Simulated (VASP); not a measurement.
# InSe: structure and properties in VASP, part 2 of 6

How well does AM05 reproduce what experiment finds for InSe? The cell is relaxed first, and properties follow on it. The start is a computed cell from the Materials Project.

VASP 6.6.1, plane waves and PAW; the level of theory is named at each step.

Still holding for the runs below: The bonds form layers, held to each other by dispersion, which AM05 lacks, so the spacing between them is unreliable.

So far, gap on the k-mesh (eV): step 2 (full relaxation (AM05)) 0.866. The relaxed cell has a = 4.022, c = 18.245 Å (conventional setting).

## Step 3: Second relaxation

Level of this step: AM05; plane waves and PAW (In_d, Se) (VASP).

A relaxation keeps the plane waves of the cell it began with, so it is repeated from the new cell, on a basis made for it. The mesh changes with the cell too.

Input file INCAR:

```
SYSTEM = InSe
PREC = Accurate
ENCUT = 400
EDIFF = 1E-06
NELM = 100
ISMEAR = 0
SIGMA = 0.05
LREAL = .FALSE.
ALGO = Normal
GGA = AM
NBANDS = 47
LORBIT = 11
LWAVE = .FALSE.
LCHARG = .FALSE.
KPAR = 4
IBRION = 2
NSW = 60
ISIF = 3
EDIFFG = -0.01
```

Input file POSCAR:

```
InSe
1.0
    4.0218765533      0.0000000000      0.0000000000
   -2.0109382766      3.4830472660      0.0000000000
    0.0000000000      0.0000000000     18.2448494116
In Se
4 4
Direct
    0.3333333300      0.6666666700      0.3262015598
    0.6666666700      0.3333333300      0.8262015598
    0.6666666700      0.3333333300      0.6737984402
    0.3333333300      0.6666666700      0.1737984402
    0.3333333300      0.6666666700      0.6041352859
    0.6666666700      0.3333333300      0.1041352859
    0.6666666700      0.3333333300      0.3958647141
    0.3333333300      0.6666666700      0.8958647141
```

Input file KPOINTS:

```
Automatic mesh
0
Gamma
7 7 2
0 0 0
```

Potentials, in the order of the species: In_d and Se (PBE family, release 64).

On the command line:

```console
$ mpirun -np 4 vasp_std
```

The program printed:

```text
[banner, memory and clock lines left out]
running    4 mpi-ranks, on    1 nodes
 distrk:  each k-point on    1 cores,    4 groups
 distr:  one band on    1 cores,    1 groups

 POSCAR found type information on POSCAR InSe
 POSCAR found :  2 types and       8 ions
 [... a notice as in an earlier step ...]

 LDA part: xc-table for (Slater+PW92), standard interpolation
 POSCAR, INCAR and KPOINTS ok, starting setup
 FFT: planning ... GRIDC
 FFT: planning ... GRID_SOFT
 FFT: planning ... GRID
 WAVECAR not read
 entering main loop
       N       E                     dE             d eps       ncg     rms          rms(c)
DAV:   1     0.709783144475E+03    0.70978E+03   -0.29526E+04  1543   0.146E+03
DAV:   2     0.752807801400E+02   -0.63450E+03   -0.61619E+03  1512   0.407E+02
DAV:   3    -0.236836690261E+02   -0.98964E+02   -0.96199E+02  1821   0.181E+02
DAV:   4    -0.298814121042E+02   -0.61977E+01   -0.61466E+01  1768   0.456E+01
DAV:   5    -0.301334393590E+02   -0.25203E+00   -0.25188E+00  1940   0.909E+00    0.982E+00
DAV:   6    -0.292477950971E+02    0.88564E+00   -0.15313E+00  1982   0.167E+01    0.550E+00
DAV:   7    -0.292092743102E+02    0.38521E-01   -0.97971E-01  2212   0.573E+00    0.139E+00
DAV:   8    -0.292037245873E+02    0.55497E-02   -0.10183E-01  2173   0.316E+00    0.993E-01
DAV:   9    -0.292069495652E+02   -0.32250E-02   -0.17888E-02  1818   0.533E-01    0.391E-01
DAV:  10    -0.292076111031E+02   -0.66154E-03   -0.20808E-03  2275   0.433E-01    0.179E-01
DAV:  11    -0.292081660527E+02   -0.55495E-03   -0.13228E-03  1810   0.179E-01    0.297E-02
DAV:  12    -0.292081905913E+02   -0.24539E-04   -0.88295E-05  2601   0.525E-02    0.429E-02
DAV:  13    -0.292082198768E+02   -0.29285E-04   -0.46570E-05  1627   0.252E-02    0.787E-03
DAV:  14    -0.292082208701E+02   -0.99330E-06   -0.17164E-06  1417   0.155E-02
   1 F= -.29208221E+02 E0= -.29208221E+02  d E =-.292082E+02
 curvature:   0.00 expect dE= 0.000E+00 dE for cont linesearch  0.000E+00
 trial: gam= 0.00000 g(F)=  0.243E-04 g(S)=  0.122E-03 ort = 0.000E+00 (trialstep = 0.100E+01)
 search vector abs. value=  0.146E-03
 bond charge predicted
       N       E                     dE             d eps       ncg     rms          rms(c)
DAV:   1    -0.292094974933E+02   -0.12776E-02   -0.36501E-02  1956   0.209E+00    0.219E-01
DAV:   2    -0.292085144769E+02    0.98302E-03   -0.29587E-03  1970   0.695E-01    0.801E-02
DAV:   3    -0.292083218459E+02    0.19263E-03   -0.64488E-04  1978   0.288E-01    0.367E-02
DAV:   4    -0.292083175553E+02    0.42906E-05   -0.55446E-05  1708   0.481E-02    0.220E-02
DAV:   5    -0.292083111888E+02    0.63665E-05   -0.92329E-06  2048   0.324E-02    0.120E-02
DAV:   6    -0.292083104240E+02    0.76479E-06   -0.23910E-06  1293   0.110E-02
   2 F= -.29208310E+02 E0= -.29208310E+02  d E =-.895540E-04
[... from here on, the cycles between the ionic steps are left out ...]
   3 F= -.29208313E+02 E0= -.29208313E+02  d E =-.923641E-04
   4 F= -.29208316E+02 E0= -.29208316E+02  d E =-.954393E-04
   5 F= -.29208311E+02 E0= -.29208311E+02  d E =-.901724E-04
   6 F= -.29208374E+02 E0= -.29208374E+02  d E =-.629859E-04
   7 F= -.29208450E+02 E0= -.29208450E+02  d E =-.138793E-03
   8 F= -.29208524E+02 E0= -.29208524E+02  d E =-.745093E-04
   9 F= -.29208719E+02 E0= -.29208719E+02  d E =-.268671E-03
  10 F= -.29208980E+02 E0= -.29208980E+02  d E =-.530487E-03
  11 F= -.29208985E+02 E0= -.29208985E+02  d E =-.534988E-03
  12 F= -.29209070E+02 E0= -.29209070E+02  d E =-.620138E-03
  13 F= -.29209151E+02 E0= -.29209151E+02  d E =-.810254E-04
  14 F= -.29209360E+02 E0= -.29209360E+02  d E =-.289711E-03
  15 F= -.29209629E+02 E0= -.29209629E+02  d E =-.558683E-03
  16 F= -.29209599E+02 E0= -.29209599E+02  d E =-.528824E-03
  17 F= -.29209704E+02 E0= -.29209704E+02  d E =-.634005E-03
  18 F= -.29209797E+02 E0= -.29209797E+02  d E =-.929310E-04
  19 F= -.29210059E+02 E0= -.29210059E+02  d E =-.354981E-03
  20 F= -.29210520E+02 E0= -.29210520E+02  d E =-.815745E-03
  21 F= -.29211208E+02 E0= -.29211208E+02  d E =-.150367E-02
  22 F= -.29211494E+02 E0= -.29211494E+02  d E =-.178988E-02
  23 F= -.29211633E+02 E0= -.29211633E+02  d E =-.192881E-02
  24 F= -.29211527E+02 E0= -.29211527E+02  d E =-.182261E-02
  25 F= -.29211611E+02 E0= -.29211611E+02  d E =-.190673E-02
  26 F= -.29211630E+02 E0= -.29211630E+02  d E =-.192578E-02
  27 F= -.29211747E+02 E0= -.29211747E+02  d E =-.117420E-03
  28 F= -.29211787E+02 E0= -.29211787E+02  d E =-.157520E-03
  29 F= -.29211822E+02 E0= -.29211822E+02  d E =-.349593E-04
 trial-energy change:   -0.000035  1 .order   -0.000056   -0.000085   -0.000026
 step:   1.0108(harm=  1.0108)  dis= 0.00351  next Energy=   -29.211849 (dE=-0.614E-04)
 bond charge predicted
       N       E                     dE             d eps       ncg     rms          rms(c)
DAV:   1    -0.292119187158E+02   -0.95568E-04   -0.26475E-02  2136   0.919E-01    0.774E-02
DAV:   2    -0.292118476389E+02    0.71077E-04   -0.86007E-04  2042   0.254E-01    0.296E-02
DAV:   3    -0.292118226248E+02    0.25014E-04   -0.70902E-05  1984   0.849E-02    0.141E-02
DAV:   4    -0.292118188451E+02    0.37797E-05   -0.15094E-05  2071   0.246E-02    0.674E-03
DAV:   5    -0.292118184780E+02    0.36708E-06   -0.16960E-06   951   0.878E-03
  30 F= -.29211818E+02 E0= -.29211818E+02  d E =-.312034E-04
 curvature:  -8.01 expect dE=-0.448E-03 dE for cont linesearch -0.863E-06
 trial: gam= 0.27648 g(F)=  0.145E-04 g(S)=  0.415E-04 ort =-0.144E-04 (trialstep = 0.764E+00)
 search vector abs. value=  0.195E-03
 reached required accuracy - stopping structural energy minimisation
```

Run time: 5.6 min. Hardware: 4 MPI ranks of Intel Xeon 6975P-C (Granite Rapids), shared host; peak memory 1.4 GiB; 22 min of CPU time.

From OUTCAR (step 3):

```text
  LATTYP: Found a hexagonal cell.
 ALAT       =     4.0218765533
 C/A-ratio  =     4.5364021421

 Found     16 irreducible k-points:

   k-points           NKPTS =     16   k-points in BZ     NKDIM =     16   number of bands    NBANDS=     47

   ENCUT  =  400.0 eV  29.40 Ry    5.42 a.u.   6.56  6.56 29.75*2*pi/ulx,y,z

   NELECT =      76.0000    total number of electrons

 E-fermi :   2.7008

 k-point     1 :       0.0000    0.0000    0.0000
  band No.  band energies     occupation
    ...
     34       1.7516      2.00000
     35       1.7746      2.00000
     36       1.7746      2.00000
     37       1.8608      2.00000
     38       2.4962      2.00000
     39       3.5533      0.00000
     40       4.1136      0.00000
     41       4.9645      0.00000
     42       5.0012      0.00000
     43       7.2090      0.00000
    ...

 k-point     2 :       0.1429    0.0000    0.0000
  band No.  band energies     occupation
    ...
     34       1.4581      2.00000
     35       1.5356      2.00000
     36       1.5655      2.00000
     37       2.0357      2.00000
     38       2.4639      2.00000
     39       4.4611      0.00000
     40       4.7978      0.00000
     41       5.6736      0.00000
     42       5.7512      0.00000
     43       6.4888      0.00000
    ...

  Total        0.0210536      0.0210536      0.0773941      0.0000000     -0.0000000      0.0000000
  in kB        0.1273805      0.1273805      0.4682559      0.0000000     -0.0000000      0.0000000
  external PRESSURE =       0.2410056 kB  Pullay stress =       0.0000000 kB

  energy-cutoff  :      400.00
  volume of cell :      264.81
      direct lattice vectors                 reciprocal lattice vectors
     4.021140297 -0.000000000 -0.000000000     0.248685678  0.143578743  0.000000000
    -2.010570148  3.482409649 -0.000000000     0.000000000  0.287157486  0.000000000
     0.000000000 -0.000000000 18.910626210     0.000000000  0.000000000  0.052880322

 POSITION                                       TOTAL-FORCE (eV/Angst)
 -----------------------------------------------------------------------------------
     -0.00000      2.32161      6.11709        -0.000000      0.000000      0.008658
      2.01057      1.16080     15.57240         0.000000      0.000000      0.008658
      2.01057      1.16080     12.79354        -0.000000     -0.000000     -0.008658
     -0.00000      2.32161      3.33822        -0.000000     -0.000000     -0.008658
     -0.00000      2.32161     11.52289         0.000000     -0.000000     -0.000300
      2.01057      1.16080      2.06758         0.000000      0.000000     -0.000300
      2.01057      1.16080      7.38773         0.000000      0.000000      0.000300
     -0.00000      2.32161     16.84305         0.000000     -0.000000      0.000300
 -----------------------------------------------------------------------------------
    total drift:                                0.000008     -0.000005      0.000007

  FREE ENERGIE OF THE ION-ELECTRON SYSTEM (eV)
  ---------------------------------------------------
  free  energy   TOTEN  =       -29.2118184780 eV

  energy  without entropy=      -29.2118184780  energy(sigma->0) =      -29.21181848

 total charge
# of ion       s       p       d       tot
------------------------------------------
    1        0.859   0.673   9.886  11.417
    2        0.859   0.673   9.886  11.417
    3        0.859   0.673   9.886  11.417
    4        0.859   0.673   9.886  11.417
    5        1.470   2.336   0.022   3.828
    6        1.470   2.336   0.022   3.828
    7        1.470   2.336   0.022   3.828
    8        1.470   2.336   0.022   3.828
--------------------------------------------------
tot          9.316  12.034  39.629  60.980

[... 4 parts as in an earlier step ...]

[... 7 further parts left out ...]
```

CONTCAR:

```
InSe
   1.00000000000000
     4.0211402969865082   -0.0000000000000115   -0.0000000000000000
    -2.0105701484432745    3.4824096493288499   -0.0000000000000000
     0.0000000000000000   -0.0000000000000000   18.9106262095505144
  In              Se
     4     4
Direct
     0.3333333300000021    0.6666666699999979    0.3234735891806945
     0.6666666699999979    0.3333333300000021    0.8234735891806946
     0.6666666699999979    0.3333333300000021    0.6765264108193054
     0.3333333300000021    0.6666666699999979    0.1765264108193055
     0.3333333300000021    0.6666666699999979    0.6093342004570982
     0.6666666699999979    0.3333333300000021    0.1093342004570981
     0.6666666699999979    0.3333333300000021    0.3906657995429020
     0.3333333300000021    0.6666666699999979    0.8906657995429018
```

Relaxation path (22 of 30):

```tsv
step	energy less that of the first step (eV)	largest force (eV/Å)	pressure (GPa)	volume (Å³)
1	0.0000	0.0095	0.04	255.58
2	-0.0001	0.0152	-0.01	255.91
4	-0.0001	0.0166	-0.01	256.00
5	-0.0001	0.0186	-0.02	256.12
7	-0.0002	0.0326	-0.01	256.40
8	-0.0003	0.0297	0.00	256.42
9	-0.0005	0.0220	0.01	256.50
11	-0.0008	0.0275	0.11	256.93
12	-0.0008	0.0105	0.07	256.79
13	-0.0009	0.0137	0.07	256.94
15	-0.0014	0.0390	-0.01	258.31
16	-0.0014	0.0724	-0.12	260.14
18	-0.0016	0.0532	-0.06	259.33
19	-0.0018	0.0474	-0.07	259.74
20	-0.0023	0.0349	-0.06	260.58
22	-0.0033	0.0347	-0.05	265.56
23	-0.0034	0.0231	-0.06	264.66
24	-0.0033	0.0105	-0.06	263.45
26	-0.0034	0.0187	-0.06	264.38
27	-0.0035	0.0164	-0.01	264.41
29	-0.0036	0.0027	0.04	264.70
30	-0.0036	0.0087	0.02	264.81
```

```tsv
conventional cell, symmetrised	before	after	change
a (Å)	4.022	4.021	-0.0 %
b (Å)	4.022	4.021	-0.0 %
c (Å)	18.245	18.911	+3.6 %
volume (Å³/atom)	31.95	33.10	+3.6 %
```

The atoms that moved most (Å, as changes of fractional coordinates times the final cell):

```tsv
atom	dx	dy	dz	length
Se8	0.000	0.000	-0.098	0.098
Se5	0.000	0.000	0.098	0.098
Se7	0.000	0.000	-0.098	0.098
Se6	0.000	0.000	0.098	0.098
In4	0.000	0.000	0.052	0.052
In3	0.000	0.000	0.052	0.052
In2	0.000	0.000	-0.052	0.052
In1	0.000	0.000	-0.052	0.052
```

The relaxed structure:

```xyz
8
Lattice="4.0211 0.0000 0.0000 -2.0106 3.4824 0.0000 0.0000 0.0000 18.9106" Properties=species:S:1:pos:R:3 pbc="T T T"
In    0.0000    2.3216    6.1171
In    2.0106    1.1608   15.5724
In    2.0106    1.1608   12.7935
In    0.0000    2.3216    3.3382
Se    0.0000    2.3216   11.5229
Se    2.0106    1.1608    2.0676
Se    2.0106    1.1608    7.3877
Se    0.0000    2.3216   16.8430
```

This step gave:

```yaml
irreducible_k_points: 16
free_energy_toten: -29.21 eV
fermi_energy: 2.701 eV
pressure: 0.02410 GPa
scf_cycles_over_all_ionic_steps: 196
gap_on_the_k_mesh: 1.057 eV
least_direct_gap_on_the_k_mesh: 1.057 eV
```

It ends with a largest force of 0.009 eV/Å and a pressure of 0.02 GPa.

(Continued in part 3 of 6.)

[Lines on the potential files, build, host, timing and source positions are cut from VASP's logs without a mark.]

[Logs are printed without paths, hosts, clocks, repeated set-up lines and the standing remarks that a program may print on its own settings, such as how far it seeks lower states.]

[Hosts, paths, dates, database ids (printed as entryN), source tags and the programs' standing remarks are cut or masked in the printed files.]

[A measured line is paired with the nearest computed mode of its activity, which favours agreement.]

[In band tables of VASP the shares of atoms and orbitals are scaled to a sum of 1 inside the atoms' spheres.]
